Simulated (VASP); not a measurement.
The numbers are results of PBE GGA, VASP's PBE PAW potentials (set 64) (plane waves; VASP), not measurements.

A VASP calculation is set up with these files.

INCAR:
```
SYSTEM = CdTe
PREC = Accurate
ENCUT = 520
EDIFF = 1E-6
NELM = 100
ALGO = Normal
LREAL = .FALSE.
LASPH = .TRUE.
ISMEAR = 0
SIGMA = 0.05
GGA = PE
LMAXMIX = 4
LWAVE = .TRUE.
LCHARG = .FALSE.
```

### KPOINTS
```
K-points
0
Gamma
6 6 6
```

### POSCAR
```
CdTe
1
    0.0000000000     3.3452335251     3.3452335251
    3.3452335251     0.0000000000     3.3452335251
    3.3452335251     3.3452335251     0.0000000000
Cd Te
1 1
Direct
  0.0000000000   0.0000000000   0.0000000000
  0.2500000000   0.2500000000   0.2500000000
```

POTCAR, in this order: Cd Te (PBE.64 set). Program: vasp_std.

The run wrote:

OUTCAR:
```
 ion  position               nearest neighbor table
   1  0.000  0.000  0.000-   2 2.90   2 2.90   2 2.90   2 2.90
   2  0.250  0.250  0.250-   1 2.90   1 2.90   1 2.90   1 2.90
  LATTYP: Found a face centered cubic cell.
 ALAT       =     6.6904670502
 Subroutine PRICEL returns:
 Original cell was already a primitive cell.
 Subroutine GETGRP returns: Found 24 space group operations
The static configuration has the point symmetry T_d .
The dynamic configuration has the point symmetry T_d .
 Subroutine INISYM returns: Found 24 space group operations
 Subroutine IBZKPT returns following result:
 Found     16 irreducible k-points:

 Following reciprocal coordinates:
            Coordinates               Weight
  0.000000  0.000000  0.000000      1.000000
  0.166667  0.000000  0.000000      8.000000
  0.333333  0.000000  0.000000      8.000000
  0.500000  0.000000  0.000000      4.000000
  0.166667  0.166667  0.000000      6.000000
  0.333333  0.166667  0.000000     24.000000
  0.500000  0.166667  0.000000     24.000000
 -0.333333  0.166667  0.000000     24.000000
 -0.166667  0.166667  0.000000     12.000000
  0.333333  0.333333  0.000000      6.000000
  0.500000  0.333333  0.000000     24.000000
 -0.333333  0.333333  0.000000     12.000000
  0.500000  0.500000  0.000000      3.000000
  0.500000  0.333333  0.166667     24.000000
 -0.333333  0.333333  0.166667     24.000000
 -0.333333  0.500000  0.166667     12.000000
   k-points           NKPTS =     16   k-points in BZ     NKDIM =     16   number of bands    NBANDS=     13
   number of dos      NEDOS =    301   number of ions     NIONS =      2
   total plane-waves  NPLWV =  46656
   dimension x,y,z NGX =    36 NGY =   36 NGZ =   36
   dimension x,y,z NGXF=    72 NGYF=   72 NGZF=   72
   ions per type =               1   1
   PREC   = accura    normal or accurate (medium, high low for compatibility)
   ISTART =      0    job   : 0-new  1-cont  2-samecut
...
```

**OSZICAR**
```
       N       E                     dE             d eps       ncg     rms          rms(c)
DAV:   1     0.105516521980E+03    0.10552E+03   -0.82465E+03   416   0.118E+03
DAV:   2    -0.306181444495E+00   -0.10582E+03   -0.10088E+03   466   0.276E+02
DAV:   3    -0.499332954644E+01   -0.46871E+01   -0.46764E+01   511   0.594E+01
DAV:   4    -0.504109037961E+01   -0.47761E-01   -0.47753E-01   571   0.540E+00
DAV:   5    -0.504142701638E+01   -0.33664E-03   -0.33663E-03   501   0.357E-01    0.479E+00
DAV:   6    -0.481396899609E+01    0.22746E+00   -0.47426E-01   466   0.840E+00    0.400E+00
DAV:   7    -0.479912979886E+01    0.14839E-01   -0.11300E-01   466   0.240E+00    0.161E+00
DAV:   8    -0.480003737597E+01   -0.90758E-03   -0.94965E-03   441   0.132E+00    0.458E-01
DAV:   9    -0.480040580333E+01   -0.36843E-03   -0.10405E-03   471   0.355E-01    0.939E-02
DAV:  10    -0.480047601498E+01   -0.70212E-04   -0.12423E-04   456   0.118E-01    0.507E-02
DAV:  11    -0.480052379196E+01   -0.47777E-04   -0.86016E-05   434   0.612E-02    0.321E-02
DAV:  12    -0.480052275315E+01    0.10388E-05   -0.33099E-06   491   0.154E-02    0.176E-02
DAV:  13    -0.480052272031E+01    0.32843E-07   -0.74859E-07   313   0.482E-03
   1 F= -.48005227E+01 E0= -.48005227E+01  d E =-.340777E-12
```

### OUTCAR
```
------------------------ aborting loop because EDIFF is reached ----------------------------------------
  FORCE on cell =-STRESS in cart. coord.  units (eV):
  Direction    XX          YY          ZZ          XY          YZ          ZX
  --------------------------------------------------------------------------------------
  Total       -0.4459284     -0.4459284     -0.4459284      0.0000000      0.0000000     -0.0000000
  in kB       -9.5425930     -9.5425930     -9.5425930      0.0000000      0.0000000     -0.0000000
  external PRESSURE =      -9.5425930 kB  Pullay stress =       0.0000000 kB
  volume of cell :       74.87
      direct lattice vectors                 reciprocal lattice vectors
     0.000000000  3.345233525  3.345233525    -0.149466396  0.149466396  0.149466396
     3.345233525  0.000000000  3.345233525     0.149466396 -0.149466396  0.149466396
     3.345233525  3.345233525  0.000000000     0.149466396  0.149466396 -0.149466396
  FREE ENERGIE OF THE ION-ELECTRON SYSTEM (eV)
  ---------------------------------------------------
  free  energy   TOTEN  =        -4.8005227203 eV

  energy  without entropy=       -4.8005227203  energy(sigma->0) =       -4.80052272
```
(Selected blocks of OUTCAR.)

The compound is CdTe in the zinc blende structure. The cell was held fixed in this run and is not at its equilibrium volume at this level: the negative pressure shows that it is stretched and would shrink if relaxed.
